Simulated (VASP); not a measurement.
# LiZnBr3 in VASP: further runs, part 2 of 2

VASP 6.6.1. The steps go on from the part before.

**3. Single point, PBE+D4 (atoms displaced along a vibrational mode)**

Contents of INCAR:

```
PREC = Accurate ; ENCUT = 520
EDIFF = 1E-6 ; ISMEAR = 0
SIGMA = 0.01 ; LREAL = False
LASPH = True ; NELM = 80
ALGO = Normal ; ISIF = 2
LWAVE = False ; LCHARG = False
GGA = PE ; IVDW = 13
NBANDS = 26
```

Contents of KPOINTS:

```
regular mesh
0
Gamma
  6 6 6
```

Contents of POSCAR:

```
LiZnBr3
1.0
    5.2089766521      0.0000000000      0.0000000000
    0.0000000000      5.2089766521      0.0000000000
    0.0000000000      0.0000000000      5.2089766521
Zn Li Br
1 1 3
Direct
    0.5000000000      0.5001099223      0.5000000000
    0.0000000000      0.0076790515      0.0000000000
    0.5000000000      0.4996315437      0.0000000000
    0.0000000000      0.4996315437      0.5000000000
    0.5000000000     -0.0000199873      0.5000000000
```

Potentials or basis: VASP PAW PBE potentials, release 64 (Zn, Li_sv, Br).

On the command line:

```
$ cat potpaw_PBE.64/Zn/POTCAR potpaw_PBE.64/Li_sv/POTCAR potpaw_PBE.64/Br/POTCAR > POTCAR
$ mpirun -np 1 vasp_std > vasp.out
```

OUTCAR:

```text
PREC = Accurate
   ENCUT = 520
   EDIFF = 1E-6
   ISMEAR = 0
   LREAL = False
   LASPH = True
   NELM = 80
   ISIF = 2
   GGA = PE
   IVDW = 13

 ion  position               nearest neighbor table
   1  0.500  0.500  0.500-   5 2.60   4 2.60   3 2.60   3 2.60   4 2.60   5 2.61
   2  0.000  0.008  0.000-
   3  0.500  0.500  0.000-   1 2.60   1 2.60
   4  0.000  0.500  0.500-   1 2.60   1 2.60
   5  0.500  1.000  0.500-   1 2.60   1 2.61

  LATTYP: Found a simple cubic cell.
 ALAT       =     5.2089766521

  Lattice vectors:

 A1 = (   5.2089766521,   0.0000000000,   0.0000000000)
 A2 = (   0.0000000000,   5.2089766521,   0.0000000000)
 A3 = (   0.0000000000,   0.0000000000,   5.2089766521)

Analysis of symmetry for initial positions (statically):
=====================================================================
 Subroutine PRICEL returns:
 Original cell was already a primitive cell.

 Routine SETGRP: Setting up the symmetry group for a
 simple cubic supercell.

 Subroutine GETGRP returns: Found  8 space group operations
 (whereof  8 operations were pure point group operations)
 out of a pool of 48 trial point group operations.

The static configuration has the point symmetry C_4v.

Analysis of symmetry for dynamics (positions and initial velocities):
=====================================================================
 Subroutine PRICEL returns:
 Original cell was already a primitive cell.

 Routine SETGRP: Setting up the symmetry group for a
 simple cubic supercell.

 Subroutine GETGRP returns: Found  8 space group operations
 (whereof  8 operations were pure point group operations)
 out of a pool of 48 trial point group operations.

The dynamic configuration has the point symmetry C_4v.

 Subroutine INISYM returns: Found  8 space group operations
 (whereof  8 operations are pure point group operations),
 and found     1 'primitive' translations

----------------------------------------------------------------------------------------

                                     Primitive cell

  volume of cell :     141.3374

  direct lattice vectors                    reciprocal lattice vectors
     5.208976652  0.000000000  0.000000000     0.191976288  0.000000000  0.000000000
     0.000000000  5.208976652  0.000000000     0.000000000  0.191976288  0.000000000
     0.000000000  0.000000000  5.208976652     0.000000000  0.000000000  0.191976288

  length of vectors
     5.208976652  5.208976652  5.208976652     0.191976288  0.191976288  0.191976288

  position of ions in fractional coordinates (direct lattice)
     0.500000000  0.500109922  0.500000000
     0.000000000  0.007679051  0.000000000
     0.500000000  0.499631544  0.000000000
     0.000000000  0.499631544  0.500000000
     0.500000000  0.999980013  0.500000000

  ion indices of the primitive-cell ions
   primitive index   ion index
                 1           1
                 2           2
                 3           3
                 4           4
                 5           5

----------------------------------------------------------------------------------------

 KPOINTS: regular mesh

Automatic generation of k-mesh.
 Grid dimensions read from file:
[... 22 lines left out ...]
  0.000000  0.000000  0.000000      1.000000
  0.166667  0.000000  0.000000      4.000000
  0.000000  0.166667  0.000000      2.000000
  0.333333  0.000000  0.000000      4.000000
  0.000000  0.333333  0.000000      2.000000
  0.500000  0.000000  0.000000      2.000000
[... 16 lines left out ...]
  0.166667  0.166667  0.166667      8.000000
  0.333333  0.166667  0.166667     16.000000
 [... further k-points ...]
   k-points           NKPTS =     40   k-points in BZ     NKDIM =     40   number of bands    NBANDS=     26
   number of dos      NEDOS =    301   number of ions     NIONS =      5
   total plane-waves  NPLWV =  64000
   dimension x,y,z NGX =    40 NGY =   40 NGZ =   40
   dimension x,y,z NGXF=    80 NGYF=   80 NGZF=   80
   ions per type =               1   1   3
   NGX,Y,Z   is equivalent  to a cutoff of  12.77, 12.77, 12.77 a.u.
   NGXF,Y,Z  is equivalent  to a cutoff of  25.53, 25.53, 25.53 a.u.
 SYSTEM =  unknown system
   PREC   = accura    normal or accurate (medium, high low for compatibility)
   ISTART =      0    job   : 0-new  1-cont  2-samecut
   ICHARG =      2    charge: 1-file 2-atom 10-const
   ISPIN  =      1    spin polarized calculation?
   LNONCOLLINEAR =      F non collinear calculations
   LSORBIT =      F    spin-orbit coupling
   LASPH  =      T    aspherical Exc in radial PAW
   ENCUT  =  520.0 eV  38.22 Ry    6.18 a.u.   9.69  9.69  9.69*2*pi/ulx,y,z
   NELM   =     80;   NELMIN=  2; NELMDL= -5     # of ELM steps
   EDIFF  = 0.1E-05   stopping-criterion for ELM
   LREAL  =      F    real-space projection
   EDIFFG = 0.1E-04   stopping-criterion for IOM
   NSW    =      0    number of steps for IOM
   IBRION =     -1    ionic relax: 0-MD 1-quasi-New 2-CG
   NFREE  =      0    steps in history (QN), initial steepest desc. (CG)
   ISIF   =      2    stress and relaxation
   ISYM   =      2    0-nonsym 1-usesym 2-fastsym
   POTIM  = 0.5000    time-step for ionic-motion
   TEBEG  =    0.0;   TEEND  =   0.0 temperature during run
   PSTRESS=    0.0 pullay stress
   NELECT =      36.0000    total number of electrons
   NUPDOWN=      -1.0000    fix difference up-down
   EMIN   =  10.00;   EMAX   =-10.00  energy-range for DOS
   EFERMI =   0.00;   METHOD = LEGACY
   ISMEAR =     0;   SIGMA  =   0.01  broadening in eV -4-tet -1-fermi 0-gaus
   EFERMI_NEDOS =   21; number of points for ismear=-14 and -15
   IALGO  =     38    algorithm
   IMIX   =      4    mixing-type and parameters
     AMIX     =   0.40;   BMIX     =  1.00
     AMIX_MAG =   1.60;   BMIX_MAG =  1.00
  volume/ion in A,a.u.               =      28.27       190.76
  Fermi-wavevector in a.u.,A,eV,Ry     =   1.037743  1.961050 14.652265  1.076911
  Thomas-Fermi vector in A             =   2.172195
   LORBIT       =      0    0 simple, 1 ext, 2 COOP (PROOUT), +10 PAW based schemes
   GGA     = PE    functional components
   LHFCALC =     F    Hartree Fock is set to
   AEXX    =    0.0000 exact exchange contribution
   IVDW    =    13    specifies the selected vdW correction
   LEPSILON=     F    determine dielectric tensor
   LRPA    =     F    only Hartree local field effects (RPA)
 non-spin polarized calculation
 Gauss-broadening in eV      SIGMA  =   0.01
  energy-cutoff  :      520.00
  volume of cell :      141.34
 maximum number of plane-waves:      3840
 NGX is ok and might be reduce to    40
   NGX = 19   NGY = 19   NGZ = 19

 number of electron      35.9999970 magnetization

 Free energy of the ion-electron system (eV)
  ---------------------------------------------------
  ext. energy  EPLUGINS =         0.00000000
  ---------------------------------------------------
  free energy    TOTEN  =       -12.01479695 eV

  energy without entropy =      -12.01479695  energy(sigma->0) =      -12.01479695

 E-fermi :   0.0520     XC(G=0):  -7.8835

 val. band max:       -0.0702663404   @ k =   0.5000   0.5000   0.5000
 cond. band min:       0.1437966439   @ k =   0.0000   0.0000   0.0000
 fundamental gap:      0.2140629843
 Fermi energy:         0.0519937355

 k-point     1 :       0.0000    0.0000    0.0000
  band No.  band energies     occupation
      1     -47.3526      2.00000
      2     -14.1969      2.00000
      3     -13.3048      2.00000
      4     -13.3044      2.00000
      5      -5.9202      2.00000
      6      -5.9201      2.00000
[... 685 lines left out ...]
     25       8.2329      0.00000
     26       8.5585      0.00000

 [... further k-points ...]

------------------------ aborting loop because EDIFF is reached ----------------------------------------

  DFT-D4 for vdW energy calculation

  Edisp (eV):   -1.54438

  FORCE on cell =-STRESS in cart. coord.  units (eV):
  Direction    XX          YY          ZZ          XY          YZ          ZX
  --------------------------------------------------------------------------------------
  -------------------------------------------------------------------------------------
  Total       0.09911     0.10242     0.09911     0.00000     0.00000     0.00000
  in kB       1.12354     1.16104     1.12354     0.00000     0.00000     0.00000
  external pressure =        1.14 kB  Pullay stress =        0.00 kB

 VOLUME and BASIS-vectors are now :
 -----------------------------------------------------------------------------
  energy-cutoff  :      520.00
  volume of cell :      141.34
      direct lattice vectors                 reciprocal lattice vectors
     5.208976652  0.000000000  0.000000000     0.191976288  0.000000000  0.000000000
     0.000000000  5.208976652  0.000000000     0.000000000  0.191976288  0.000000000
     0.000000000  0.000000000  5.208976652     0.000000000  0.000000000  0.191976288

 POSITION                                       TOTAL-FORCE (eV/Angst)
 -----------------------------------------------------------------------------------
      2.60449      2.60506      2.60449         0.000000      0.004714      0.000000
      0.00000      0.04000      0.00000        -0.000000     -0.071119      0.000000
      2.60449      2.60257      0.00000         0.000000      0.035992     -0.000000
      0.00000      2.60257      2.60449         0.000000      0.035992     -0.000000
      2.60449      5.20887      2.60449         0.000000     -0.005578     -0.000000
 -----------------------------------------------------------------------------------
    total drift:                                0.000000      0.000110      0.000003

  FREE ENERGIE OF THE ION-ELECTRON SYSTEM (eV)
  ---------------------------------------------------
  free  energy   TOTEN  =       -13.5591751285 eV

  energy  without entropy=      -13.5591751285  energy(sigma->0) =      -13.55917513
```

OSZICAR:

```text
N       E                     dE             d eps       ncg     rms          rms(c)
DAV:   1     0.255187115157E+03    0.25519E+03   -0.14772E+04  2080   0.132E+03
DAV:   2     0.146953284789E+02   -0.24049E+03   -0.22825E+03  2536   0.281E+02
DAV:   3    -0.118650653399E+02   -0.26560E+02   -0.26389E+02  2516   0.965E+01
DAV:   4    -0.127916658532E+02   -0.92660E+00   -0.92405E+00  3364   0.171E+01
DAV:   5    -0.128044136265E+02   -0.12748E-01   -0.12743E-01  2608   0.188E+00    0.650E+00
DAV:   6    -0.120881432157E+02    0.71627E+00   -0.10830E+00  2888   0.286E+01    0.466E+00
DAV:   7    -0.120066264513E+02    0.81517E-01   -0.82341E-01  2680   0.527E+00    0.171E+00
DAV:   8    -0.120113470887E+02   -0.47206E-02   -0.60277E-02  2486   0.246E+00    0.556E-01
DAV:   9    -0.120142170448E+02   -0.28700E-02   -0.99686E-03  2466   0.159E+00    0.103E-01
DAV:  10    -0.120145503439E+02   -0.33330E-03   -0.24383E-03  2930   0.710E-01    0.889E-02
DAV:  11    -0.120147928334E+02   -0.24249E-03   -0.11714E-03  2176   0.196E-01    0.224E-02
DAV:  12    -0.120147981578E+02   -0.53244E-05   -0.13220E-04  2798   0.185E-01    0.117E-02
DAV:  13    -0.120147969295E+02    0.12283E-05   -0.18658E-05  2284   0.826E-02    0.236E-03
DAV:  14    -0.120147969494E+02   -0.19863E-07   -0.18256E-06  2174   0.151E-02
   1 F= -.13559175E+02 E0= -.13559175E+02  d E =-.654054E-41
```

stdout:

```text
POSCAR found type information on POSCAR ZnLiBr
 POSCAR found :  3 types and       5 ions
 scaLAPACK will be used
 LDA part: xc-table for (Slater+PW92), standard interpolation
 POSCAR, INCAR and KPOINTS ok, starting setup
 FFT: planning ... GRIDC
 FFT: planning ... GRID_SOFT
 FFT: planning ... GRID
 WAVECAR not read
 entering main loop
```

Run time: 75 s. Hardware: 1 thread of AMD EPYC 9R45 (Zen 5), shared host; peak memory 0.29 GiB.

Results:

| Quantity | Value |
| --- | --- |
| Free energy | -13.5592 eV |
| Largest force | 0.071 eV/Å |
| Band gap on the k mesh | 0.21 eV (least direct gap 0.83 eV) |
| Dispersion energy per atom | -0.309 eV |

Forces on the atoms (eV/Å):
```
Zn   0.000  0.005  0.000
Li   0.000 -0.071  0.000
Br   0.000  0.036  0.000
Br   0.000  0.036  0.000
Br   0.000 -0.006  0.000
```

Caveat: the cell differs from its parent crystal (atoms displaced along a vibrational mode); the cutoff is under 1.25 times the usual one of these potentials, so pressure, stress and relaxed cells hold a basis-set (Pulay) error. A k mesh can miss the band edges.

**4. Relaxation of cell and atoms, PBE+D4**

Contents of INCAR:

```
SYSTEM = LiZnBr3
ALGO = Normal
EDIFF = 1E-7
EDIFFG = -0.001
ENCUT = 600
GGA = PE
IBRION = 2
ISIF = 3
ISMEAR = 0
IVDW = 13
LASPH = .TRUE.
LCHARG = .FALSE.
LREAL = .FALSE.
LWAVE = .FALSE.
NELM = 80
NSW = 80
PREC = Accurate
SIGMA = 0.01
```

Contents of KPOINTS:

```
k-points
0
G
  6 6 6
  0 0 0
```

Contents of POSCAR:

```
LiZnBr3
1.0
    5.2089766521      0.0000000000      0.0000000000
    0.0000000000      5.2089766521      0.0000000000
    0.0000000000      0.0000000000      5.2089766521
Zn Li Br
1 1 3
Direct
    0.5000000000      0.5000000000      0.5000000000
    0.0000000000      0.0000000000      0.0000000000
    0.5000000000      0.5000000000      0.0000000000
    0.0000000000      0.5000000000      0.5000000000
    0.5000000000      0.0000000000      0.5000000000
```

On the command line:

```
$ cat potpaw_PBE.64/Zn/POTCAR potpaw_PBE.64/Li_sv/POTCAR potpaw_PBE.64/Br/POTCAR > POTCAR
$ mpirun -np 1 vasp_std > vasp.out
```

Wall time 85 s (1 thread of AMD EPYC 9R45 (Zen 5), shared host); peak memory 0.28 GiB.

It converged, with:

| Item | Value |
| --- | --- |
| Free energy | -13.5602 eV |
| Relaxed volume | 28.28 Å³/atom |
| Relaxed cell | a = 5.210 Å, b = 5.210 Å, c = 5.210 Å, α = 90.00°, β = 90.00°, γ = 90.00° |
| Space group after relaxing (to 0.1 Å) | Pm-3m (No. 221) |
| Energy gained by relaxing | 0.0 meV/atom |
| Ionic steps | 3 |
| Pressure after relaxing | 0.0 GPa |
| Band gap on the k mesh | 0.21 eV (least direct gap 0.83 eV) |
| Dispersion energy per atom | -0.309 eV |

Final structure:
```
Zn Li Br
1.0
     5.20957    0.00000    0.00000
     0.00000    5.20957    0.00000
     0.00000    0.00000    5.20957
Zn Li Br
1 1 3
Cartesian
  2.6048 2.6048 2.6048
  0.0000 0.0000 0.0000
  2.6048 2.6048 0.0000
  0.0000 2.6048 2.6048
  2.6048 0.0000 2.6048
```

Levels at points of the mesh, in eV from the valence-band top:
| k point | band 16 | band 17 | band 18 | band 19 | band 20 | band 21 |
| --- | --- | --- | --- | --- | --- | --- |
| (0.00, 0.00, 0.00) | -0.62 | -0.62 | -0.62 | 0.21 | 3.11 | 7.15 |
| (0.50, 0.00, 0.00) | -1.11 | -0.69 | -0.69 | 3.41 | 4.91 | 4.95 |
| (0.50, 0.50, 0.00) | -1.21 | -0.29 | -0.01 | 5.16 | 5.29 | 5.85 |
| (0.50, 0.50, 0.50) | 0.00 | 0.00 | 0.00 | 3.72 | 5.29 | 5.29 |

Caveat: the cutoff is under 1.25 times the usual one of these potentials, so pressure, stress and relaxed cells hold a basis-set (Pulay) error.

**5. Overview**

| task | cell | cutoff (eV) | gap on the mesh (eV) |
| --- | --- | --- | --- |
| single point | as given, atomic positions A | 520 | 0.21 |
| single point | as given, atomic positions B | 520 | 0.21 |
| relaxation of cell and atoms | relaxed, atomic positions A | 600 | 0.21 |

Alike in all rows: level PBE+D4; potentials or basis VASP PAW PBE potentials, release 64 (Zn, Li_sv, Br); no spin polarisation; k mesh 6 × 6 × 6; smearing gaussian 0.01 eV.

Caveats: the cutoff is under 1.25 times the usual one of these potentials, so pressure, stress and relaxed cells hold a basis-set (Pulay) error.

Absolute energies hang on the potentials; compare differences alone.
